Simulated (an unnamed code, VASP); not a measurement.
**Cross-check of GaP (honeycomb GaP, 1 layer) between VASP and the unnamed code**

One calculation is typed for both programs; each brings its own data sets. How far apart do they land? The structure shown is the end of the unnamed-code relaxation below. Other levels of theory on this material are compared in a session of their own.

Calculated with the unnamed code; plane waves, with VASP 6.6.1 beside it; PBE.

## (1) The structure

The cell holds 2 atoms: 1 P and 1 Ga. Cell: a = 3.896 Å, b = 3.896 Å, c = 17.400 Å, α = 90.0°, β = 90.0°, γ = 120.0°. Vacuum lies along c.

## (2) the unnamed code: relaxation, PBE

The unnamed code runs on its default PAW (the set named soft_2) files.

This run makes the geometry at which the two programs are then compared.

Contents of input.yaml:

```yaml
crystal:
  lattice:
    - [3.9, 0.0, 0.0]
    - [-1.95, 3.3774990748, 0.0]
    - [0.0, 0.0, 17.4]
  atoms:
    - { symbol: P, position: [0.6666666667, 0.3333333333, 0.4885057471] }
    - { symbol: Ga, position: [0.3333333333, 0.6666666667, 0.5114942529] }
kpoints:
  mp_grid: { grid: [6, 6, 1] }
hamiltonian:
  xc: pbe
scf:
  occupations: { method: fermi_dirac, width: 0.05 }
  convergence: { dr2_threshold: 1.0e-08 }
efield:
  axis: 3
  dipole_correction: true
  ramp_position: 0.97
  ramp_width: 0.04
relax:
  f_tol: 0.01
  cell: { fix: [c, alpha, beta] }
output:
  write_potential: true
  write_density: true
  volumetric_format: npy
```

Started as:

```sh
dft run input.yaml --threads 2 --pin off --max-ram 4096MiB --backend cpu --events-out ev --progress --plain --runs-dir out
```

Numbers of over 12 decimals in the logs are rounded to 6 here.

What it wrote:

```text
Warning: relax.cell: scf.convergence.dr2_threshold = 1e-8 eV is looser than the 2e-10 eV advised for a relaxation that steers and ends on the stress (1e-10 eV for each atom of the cell: 2). What an SCF threshold leaves in a stress goes as its square root, and in the free energy as the threshold itself, and one threshold admits the most on a small cell: [figures from the program's tests cut] Set scf.convergence.dr2_threshold to 2e-10 eV or tighter. The threshold is an SCF's pass mark: one that does not reach it within its budget of iterations ends unconverged, or closes short of it on a stop that the run arms, and scf.convergence.dr2_threshold's page says what that costs each kind of run
Engine: dft, aarch64-unknown-linux-gnu
Pseudopotentials: kind: paw
Pseudopotential: P, paw, valence charge 5, recommended cutoff 420 eV (normal), P.paw
Pseudopotential: Ga, paw, valence charge 13, recommended cutoff 420 eV (normal), Ga.paw
Functional definition: PBE
  parameter kappa = 0.804
  parameter beta = 0.066725
  exchange = pbe_x(kappa = kappa, mu = beta*pi^2/3)
  correlation = pbe_c(beta = beta)
Crystal: 2 atoms, lattice volume = 229.197 Å³
Basis set: ecut = 420 eV, 4523 PW (Γ), exchange–correlation on 54×54×240 points (8 copies of the dense FFT grid, shifted against one another)
Bands: 13, of which v1, the nominal top of the filled ones, is band 9 counted from 1 (8 counted from 0)
Symmetry: 6 space group operations
Space group: P3m1 (ITA 156), of the structure as read, at distance tolerance 6.1e-5 Å
k-points: 7 of 36 (time reversal used)
Non-local potential: P, projectors of the file, l = 0: 2, l = 1: 2, l = 2: 2
Non-local potential: Ga, projectors of the file, l = 0: 2, l = 1: 2, l = 2: 3, l = 3: 1
PAW form: soft (Blöchl's): semilocal exchange-correlation on the pseudo side does not see the compensation charge
PAW one-centre angular grid: P, 110 points (default); XC on 64 Gauss nodes
PAW one-centre angular grid: Ga, 590 points (default); XC on 64 Gauss nodes
Initial density: superposition of atomic densities (neutral atoms: chi_scale 0, normalization atom), corrected by the library's trained network
Initial wavefunctions: pseudopotential atomic-orbital guess
Functional: x = pbe(κ = 0.804, μ = 0.219515), c = pbe(β = 0.066725)
SCF iter   1: F=—  HF=-4538.680914 eV  |F-HF|=—  |Δ(HF+E_count)|=         —  Δρ=1.53e-3  dr2=8.77e-3  ethr=1.77e-3  p=0.061 e·Å  D=4.81e-2 V/Å  ΔV_dip=-0.84 eV  dr2_dipole=1.45e-4  V_vac-E_F(+/−)=3.96/4.80 eV  ⟨swp⟩=7.4  Hψ=668  notcnv=0
efield: sawtooth ramp at fractional position 0.9700 (set: `efield.ramp_position`, or a place that a band, a saddle search or an elastic batch's reference lends), width 0.0400; the density the first Hamiltonian is built on has a dipole p = 0.061 e·Å; the dipole correction subtracts the counter field D = 4.81e-2 V/Å, which shifts the + side's vacuum level by -0.84 eV against the − side's; the planar-averaged density in the ramp window peaks in size at 1.7e-5 e/Å³
preconditioner: auto → none  [insulator: Δε(μ)=1.603 eV  Ē_g=14.649 eV  σ=0.050 eV  W_gap=1.00  n_scr=8 (ndim 8)  ℏωp=10.4 eV  f_vac=0.732  D(μ)=0.00/eV (n_scr^D=0)  ε∞_Penn≈1.5]
SCF iter   2: F=—  HF=-4538.679969 eV  |F-HF|=—  |Δ(HF+E_count)|=   9.45e-4  Δρ=7.46e-4  dr2=3.69e-3  ethr=4.87e-5  p=0.051 e·Å  D=4.05e-2 V/Å  ΔV_dip=-0.70 eV  dr2_dipole=4.57e-4  V_vac-E_F(+/−)=4.10/4.81 eV  ⟨swp⟩=3.1  Hψ=252  notcnv=0
SCF iter   3: F=—  HF=-4538.679892 eV  |F-HF|=—  |Δ(HF+E_count)|=   7.70e-5  Δρ=4.16e-4  dr2=1.62e-3  ethr=2.05e-5  p=0.064 e·Å  D=5.05e-2 V/Å  ΔV_dip=-0.88 eV  dr2_dipole=2.57e-4  V_vac-E_F(+/−)=4.02/4.90 eV  ⟨swp⟩=3.4  Hψ=185  notcnv=0
SCF iter   4: F=—  HF=-4538.679840 eV  |F-HF|=—  |Δ(HF+E_count)|=   5.21e-5  Δρ=1.89e-4  dr2=1.22e-4  ethr=9.01e-6  p=0.059 e·Å  D=4.66e-2 V/Å  ΔV_dip=-0.81 eV  dr2_dipole=3.27e-6  V_vac-E_F(+/−)=4.07/4.88 eV  ⟨swp⟩=2.3  Hψ=128  notcnv=0
SCF iter   5: F=—  HF=-4538.679923 eV  |F-HF|=—  |Δ(HF+E_count)|=   8.37e-5  Δρ=7.32e-5  dr2=1.62e-5  ethr=6.79e-7  p=0.059 e·Å  D=4.64e-2 V/Å  ΔV_dip=-0.81 eV  dr2_dipole=7.74e-7  V_vac-E_F(+/−)=4.09/4.89 eV  ⟨swp⟩=2.3  Hψ=176  notcnv=0
SCF iter   6: F=—  HF=-4538.679965 eV  |F-HF|=—  |Δ(HF+E_count)|=   4.13e-5  Δρ=1.51e-5  dr2=4.70e-7  ethr=8.99e-8  p=0.058 e·Å  D=4.62e-2 V/Å  ΔV_dip=-0.80 eV  dr2_dipole=1.89e-9  V_vac-E_F(+/−)=4.09/4.90 eV  ⟨swp⟩=2.0  Hψ=136  notcnv=0
SCF iter   7: F=—  HF=-4538.679966 eV  |F-HF|=—  |Δ(HF+E_count)|=   1.30e-6  Δρ=3.99e-6  dr2=3.22e-8  ethr=2.61e-9  p=0.058 e·Å  D=4.62e-2 V/Å  ΔV_dip=-0.80 eV  dr2_dipole=3.79e-10  V_vac-E_F(+/−)=4.09/4.90 eV  ⟨swp⟩=3.6  Hψ=186  notcnv=0
[...]
SCF iter   3: F=—  HF=-4538.680135 eV  |F-HF|=—  |Δ(HF+E_count)|=   6.72e-6  Δρ=1.34e-5  dr2=2.86e-7  ethr=5.62e-9  p=0.058 e·Å  D=4.59e-2 V/Å  ΔV_dip=-0.80 eV  dr2_dipole=3.14e-8  V_vac-E_F(+/−)=4.09/4.89 eV  ⟨swp⟩=2.1  Hψ=153  notcnv=0
SCF iter   4: F=—  HF=-4538.680135 eV  |F-HF|=—  |Δ(HF+E_count)|=   7.78e-8  Δρ=6.30e-6  dr2=3.35e-7  ethr=1.59e-9  p=0.058 e·Å  D=4.58e-2 V/Å  ΔV_dip=-0.80 eV  dr2_dipole=5.50e-8  V_vac-E_F(+/−)=4.09/4.89 eV  ⟨swp⟩=3.1  Hψ=167  notcnv=0
SCF iter   5: F=-4538.680135 eV  HF=-4538.680135 eV  |F-HF|=2.34e-9  |Δ(HF+E_count)|=   6.64e-8  Δρ=1.77e-6  dr2=3.91e-9  ethr=5.56e-11  p=0.058 e·Å  D=4.59e-2 V/Å  ΔV_dip=-0.80 eV  dr2_dipole=8.21e-12  V_vac-E_F(+/−)=4.09/4.89 eV  ⟨swp⟩=8.3  Hψ=607  notcnv=0
SCF 2 converged in 5 iterations: F = -4538.680135 eV  dr2 = 3.91e-9
relax step   2: F+E_penalty+E_count = -4538.68013506 eV  Δ(F+E_penalty+E_count) = -1.690e-4 eV  max|allowed force component| = 1.723e-2 eV/Å  Δτ_max = 0.0017 Å  P = -0.026 GPa  Ω = 228.944 Å³  energy of the carried Pulay correction = +1.065e-5 eV  fix = [c, alpha, beta]  reactions: c -0.005 GPa  (5 SCF iters, accepted)
[...]
relax step   3: F+E_penalty+E_count = -4538.68025604 eV  Δ(F+E_penalty+E_count) = -1.210e-4 eV  max|allowed force component| = 1.169e-3 eV/Å  Δτ_max = 0.0052 Å  P = +0.001 GPa  Ω = 228.778 Å³  energy of the carried Pulay correction = +1.768e-5 eV  fix = [c, alpha, beta]  reactions: c -0.000 GPa  (6 SCF iters, accepted)
[...]
relax step   4: F+E_penalty+E_count = -4538.68024038 eV  Δ(F+E_penalty+E_count) = +1.566e-5 eV  max|allowed force component| = 1.177e-3 eV/Å  Δτ_max = 0.0000 Å  P = +0.001 GPa  Ω = 228.778 Å³  fix = [c, alpha, beta]  reactions: c -0.000 GPa  stress off target by 9.11e-4 GPa on what of the cell is left free  SCF on the basis re-selected at this cell (its energy is not comparable with the rows above)  (3 SCF iters)
basis re-selected at this cell: Δ(F+E_penalty+E_count) = +1.566e-5 eV, ΔP = -0.000 GPa vs the last step (what re-selecting the basis moved, of the pressure what is left beyond the Pulay correction that the steps carried, after the strain that the cell walked since its last selection, with what the two solves' SCF thresholds leave and, on support functions, any second-order correction that the steps lacked; it is no m [...]
SCF converged after 3 iterations
Free energy (F): -4538.680240 eV
Harris-Foulkes:  -4538.680240 eV  (|F-HF|=3.61e-10)
Internal energy: -4538.680240 eV  (E = F + TS)
E sigma→0 (E₀):  -4538.680240 eV
Fermi energy:    -2.366922 eV
Dipole field:    D = 0.044805 V/Å  (p = 0.056647 e·Å, saw-weighted, corrected)
Work function:   Φ+ = 4.1041 eV   Φ− = 4.8837 eV
Levels:          The Fermi level and band energies are counted from a zero that moves with the ramp; work functions are not
--- Per-component energies (eV) ---
  E_band       = -236.913742
  E_kinetic    = 183.953047
  E_local      = -7301.229552  (includes V_loc(G=0)·N_el)
  E_nonlocal   = 458.023839
  E_hartree    = 3478.385138
  E_xc         = -129.410457
  E_vxc        = -117.011108  (∫ρ·V_xc dr)
  E_paw        = -2557.306166  (= ΣΔE_a)
  E_vpaw       = -417.213342  (= ΣTr[D̂ρ^β])
  E_aug_tail   = -0.000111  (compensation charges beyond the density's cutoff)
  E_efield     = 0.001269  (sawtooth field / dipole correction)
  E_vefield    = -0.206977  (∫n·V_field dr)
  E_ewald      = 1328.902753
  E_smearing   = -0.000000  (= −TS)
  E_closure    = 0.000000  (closes the sum)
  Σ components = -4538.680240   (vs F -4538.680240, Δ=0.00e0)
--- Forces (eV/Å), atoms counted from 1 ---
  atom   1  P     -0.00000000    -0.00000000     0.00118533
  atom   2  Ga     0.00000000     0.00000000    -0.00116810
  max |Σ_I F_I| component: 1.72e-5 eV/Å
--- Stress (GPa, compression-positive) ---
        0.000911       0.000000      -0.000000
        0.000000       0.000911       0.000000
       -0.000000       0.000000      -0.000321
  P = ⅓ Tr σ = 0.0005 GPa (0.005 kbar)
--- Band table (eV; the first three rows and the last of 7) ---
  k-point 0: bands = [... 5 lower, -14.2064, -5.4795, -3.6746, -3.6746, -1.5602, 0.5861, 1.6278, 1.6278]
  k-point 1: bands = [... 5 lower, -13.9259, -5.8784, -4.9607, -4.1424, -0.4010, 0.7678, 1.8906, 2.3646]
  k-point 2: bands = [... 5 lower, -13.1574, -8.1630, -4.8375, -4.2763, -0.7348, 0.2056, 2.4124, 3.4061]
  k-point 6: bands = [... 5 lower, -12.1711, -9.3916, -6.7925, -3.2083, -1.0227, 2.5405, 2.9434, 4.4435]
--- Relaxed structure (3 steps of the walk, 3 accepted, 1 SCFs on fresh bases) ---
  F+E_penalty+E_count = -4538.68024038 eV   max|allowed force component| = 1.177e-3 eV/Å   (the final SCF, on the basis selected at the relaxed cell)
  cell:  # Å, volume = 228.7778 Å³
    - [3.896431, 0, 0]
    - [-1.948216, 3.374409, 0]
    - [0, 0, 17.4]
  atoms:
    - { symbol: P, position: [0.666667, 0.333333, 0.488907] }
    - { symbol: Ga, position: [0.333333, 0.666667, 0.511093] }
```

Elapsed: 4.7 s, on 2 threads of Arm Neoverse V1, shared host; peak memory 0.39 GiB.

Reading the cycles: dr2 is the Hartree energy of the density residual (eV), the measure of convergence; HF is the Harris–Foulkes estimate of the energy, which meets the free energy F at convergence.

## (3) VASP: single point, PBE

The same cell, functional, mesh and smearing now go to VASP, with its own data sets.

Lines of VASP's logs that name or quote its potential files are left out.

Contents of INCAR:

```
SYSTEM = GaP
PREC = Accurate
ENCUT = 500
EDIFF = 1E-06
NELM = 120
ISMEAR = -1
SIGMA = 0.05
LREAL = .FALSE.
ALGO = Normal
GGA = PE
NBANDS = 15
LORBIT = 11
LWAVE = .FALSE.
LCHARG = .FALSE.
ISIF = 2
LDIPOL = .TRUE.
IDIPOL = 3
DIPOL = 0.5 0.5 0.5
LVHAR = .TRUE.
LASPH = .TRUE.
GGA_COMPAT = .FALSE.
EFERMI = MIDGAP
NELMDL = -8
KPAR = 2
```

Contents of POSCAR:

```
GaP
1.0
    3.8964313462      0.0000000000      0.0000000000
   -1.9482156731      3.3744085299      0.0000000000
    0.0000000000      0.0000000000     17.4000000000
P Ga
1 1
Direct
    0.6666666667      0.3333333333      0.4889068026
    0.3333333333      0.6666666667      0.5110931974
```

Contents of KPOINTS:

```
Automatic mesh
0
Gamma
6 6 1
0 0 0
```

The projector-augmented-wave data sets are P and Ga_d (PBE family, release 64).

Started as:

```sh
mpirun -np 2 vasp_std
```

What it wrote:

```text
[banner, memory and clock lines left out]
running    2 mpi-ranks, on    1 nodes
 distrk:  each k-point on    1 cores,    2 groups
 distr:  one band on    1 cores,    1 groups

 POSCAR found type information on POSCAR P Ga
 POSCAR found :  2 types and       2 ions
 LDA part: xc-table for (Slater+PW92), standard interpolation
 POSCAR, INCAR and KPOINTS ok, starting setup
 FFT: planning ... GRIDC
 FFT: planning ... GRID_SOFT
 FFT: planning ... GRID
 WAVECAR not read
 entering main loop
       N       E                     dE             d eps       ncg     rms          rms(c)
DAV:   1     0.945650504911E+02    0.94565E+02   -0.73438E+03   218   0.922E+02
DAV:   2     0.444514148558E+00   -0.94121E+02   -0.87398E+02   259   0.202E+02
DAV:   3    -0.838022760474E+01   -0.88247E+01   -0.87808E+01   267   0.656E+01
DAV:   4    -0.874722033966E+01   -0.36699E+00   -0.36675E+00   306   0.141E+01
DAV:   5    -0.875267087389E+01   -0.54505E-02   -0.54504E-02   267   0.156E+00
DAV:   6    -0.875307312697E+01   -0.40225E-03   -0.40225E-03   328   0.410E-01
DAV:   7    -0.875307688899E+01   -0.37620E-05   -0.37620E-05   274   0.404E-02
DAV:   8    -0.875307704493E+01   -0.15594E-06   -0.15593E-06   233   0.984E-03    0.433E+00
DAV:   9    -0.830359947922E+01    0.44948E+00   -0.96925E-01   282   0.134E+01    0.286E+00
DAV:  10    -0.826140649482E+01    0.42193E-01   -0.30485E-01   288   0.334E+00    0.109E+00
DAV:  11    -0.825477551082E+01    0.66310E-02   -0.32814E-02   259   0.227E+00    0.371E-01
DAV:  12    -0.825254136679E+01    0.22341E-02   -0.59868E-03   303   0.820E-01    0.188E-01
DAV:  13    -0.825251210971E+01    0.29257E-04   -0.75264E-04   298   0.284E-01    0.902E-02
DAV:  14    -0.825181914202E+01    0.69297E-03   -0.12021E-03   260   0.240E-01    0.476E-02
[...]
DAV:  18    -0.825242712638E+01   -0.93459E-04   -0.26784E-05   245   0.229E-02    0.642E-03
DAV:  19    -0.825246025695E+01   -0.33131E-04   -0.86302E-06   245   0.189E-02    0.473E-03
DAV:  20    -0.825254942553E+01   -0.89169E-04   -0.96534E-06   231   0.146E-02    0.690E-03
DAV:  21    -0.825261324321E+01   -0.63818E-04   -0.70885E-06   212   0.847E-03    0.180E-03
DAV:  22    -0.825261881849E+01   -0.55753E-05   -0.27588E-07   224   0.497E-03    0.947E-04
DAV:  23    -0.825263194753E+01   -0.13129E-04   -0.94109E-07   198   0.263E-03    0.701E-04
DAV:  24    -0.825263326088E+01   -0.13133E-05   -0.49822E-08   196   0.136E-03    0.608E-04
DAV:  25    -0.825263403080E+01   -0.76992E-06   -0.22919E-08   175   0.112E-03
   1 F= -.82526340E+01 E0= -.82526340E+01  d E =-.866458E-08
```

OUTCAR, selected parts (step 3):

```text
ion  position               nearest neighbor table
   1  0.667  0.333  0.489-   2 2.28   2 2.28   2 2.28
   2  0.333  0.667  0.511-   1 2.28   1 2.28   1 2.28

  LATTYP: Found a hexagonal cell.
 ALAT       =     3.8964313462
 C/A-ratio  =     4.4656246842

 Subroutine GETGRP returns: Found  6 space group operations
 (whereof  6 operations were pure point group operations)

The static configuration has the point symmetry C_3v.

 Found      7 irreducible k-points:

   k-points           NKPTS =      7   k-points in BZ     NKDIM =      7   number of bands    NBANDS=     15

   dimension x,y,z NGX =    28 NGY =   28 NGZ =  128
   dimension x,y,z NGXF=    56 NGYF=   56 NGZF=  256

   ENCUT  =  500.0 eV  36.75 Ry    6.06 a.u.   7.10  7.10 31.72*2*pi/ulx,y,z

   NELECT =      18.0000    total number of electrons

 k-points in reciprocal lattice and weights: Automatic mesh
   0.00000000  0.00000000  0.00000000       0.028
   0.16666667 -0.00000000  0.00000000       0.167
   0.33333333  0.00000000  0.00000000       0.167
   0.50000000 -0.00000000  0.00000000       0.083
   0.16666667  0.16666667  0.00000000       0.167
   0.33333333  0.16666667  0.00000000       0.333
   0.33333333  0.33333333  0.00000000       0.056

 dipolmoment           0.000000      0.000000     -0.056300 electrons x Angstroem

 average (electrostatic) potential at core
       1 -91.2325       2 -73.5741

 E-fermi :  -2.7904

 k-point     1 :       0.0000    0.0000    0.0000
  band No.  band energies     occupation
    ...
      5     -17.9899      2.00000
      6     -14.6279      2.00000
      7      -5.9071      2.00000
      8      -4.0924      2.00000
      9      -4.0924      2.00000
     10      -1.9780      0.00000
     11       0.1664      0.00000
     12       1.2155      0.00000
     13       1.2155      0.00000
     14       1.6035      0.00000
    ...

 k-point     2 :       0.1667   -0.0000    0.0000
  band No.  band energies     occupation
    ...
      5     -17.9849      2.00000
      6     -14.3469      2.00000
      7      -6.3017      2.00000
      8      -5.3833      2.00000
      9      -4.5598      2.00000
     10      -0.8181      0.00000
     11       0.3475      0.00000
     12       1.4760      0.00000
     13       1.9495      0.00000
     14       2.0488      0.00000
    ...

 k-point     3 :       0.3333    0.0000    0.0000
  band No.  band energies     occupation
    ...
      5     -17.9688      2.00000
      6     -13.5774      2.00000
      7      -8.5826      2.00000
      8      -5.2540      2.00000
      9      -4.7031      2.00000
     10      -1.1543      0.00000
     11      -0.2182      0.00000
     12       1.9960      0.00000
     13       2.9971      0.00000
     14       3.3928      0.00000
    ...

  Total       -0.0226908     -0.0226908     -0.0044285      0.0000000      0.0000000      0.0000000
  in kB       -0.1589086     -0.1589086     -0.0310138      0.0000000      0.0000000      0.0000000
  external PRESSURE =      -0.1162770 kB  Pullay stress =       0.0000000 kB

  energy-cutoff  :      500.00
  volume of cell :      228.78
      direct lattice vectors                 reciprocal lattice vectors
     3.896431346  0.000000000  0.000000000     0.256645097  0.148174116  0.000000000
    -1.948215673  3.374408530  0.000000000     0.000000000  0.296348231  0.000000000
     0.000000000  0.000000000 17.400000000     0.000000000  0.000000000  0.057471264

 POSITION                                       TOTAL-FORCE (eV/Angst)
 -----------------------------------------------------------------------------------
      1.94822      1.12480      8.50698        -0.000000      0.000000     -0.004992
     -0.00000      2.24961      8.89302         0.000000     -0.000000      0.004992
 -----------------------------------------------------------------------------------
    total drift:                               -0.000003      0.000002      0.001655

  FREE ENERGIE OF THE ION-ELECTRON SYSTEM (eV)
  ---------------------------------------------------
  free  energy   TOTEN  =        -8.2526340308 eV

  energy  without entropy=       -8.2526340221  energy(sigma->0) =       -8.25263403

 vacuum level on the upper side and lower side of the slab         1.316         2.091

 total charge
# of ion       s       p       d       tot
------------------------------------------
    1        1.027   1.502   0.000   2.529
    2        0.903   0.788   9.995  11.686
--------------------------------------------------
tot          1.930   2.291   9.995  14.215

[... 3 further parts left out ...]
```

## (4) Differences

Known differences besides the potentials themselves: the cutoff is 420 eV in the unnamed code and 500 eV in VASP; the unnamed code's pressure holds a Pulay correction, VASP's none. Total energies have different zeros and are not compared.

Compared:

```tsv
quantity	unnamed code	VASP	difference
pressure (GPa)	0.00	-0.01	+0.01
gap on the k mesh (eV)	1.648	1.659	-0.011
```

The largest component of a force difference here is 6 meV/Å. A gap on the mesh is an upper bound, since the band edges may lie between its points. Where the cell holds vacuum, a pressure given here is an average over it and none of the material.

## (5) What came out

| Item | Value |
| --- | --- |
| difference in gap on the k mesh (single point, PBE) | -0.011 eV |

In words: The difference in gap on the k mesh is -0.011 eV (single point, PBE), within the 0.08 eV picked in this series as the mark of a large difference. 5 further pairs of this series are not shown here. How closely two codes agree says nothing of how well the functional describes the real material.

[Lines on the potential files, build, host, timing and source positions are cut from VASP's logs without a mark.]

[Logs are printed without paths, hosts, clocks, repeated set-up lines and the standing remarks that a program may print on its own settings, such as how far it seeks lower states.]

[Hosts, paths, dates, database ids (printed as entryN), source tags and the programs' standing remarks are cut or masked in the printed files.]

[VASP runs that did not converge can be left out without a line of their own.]
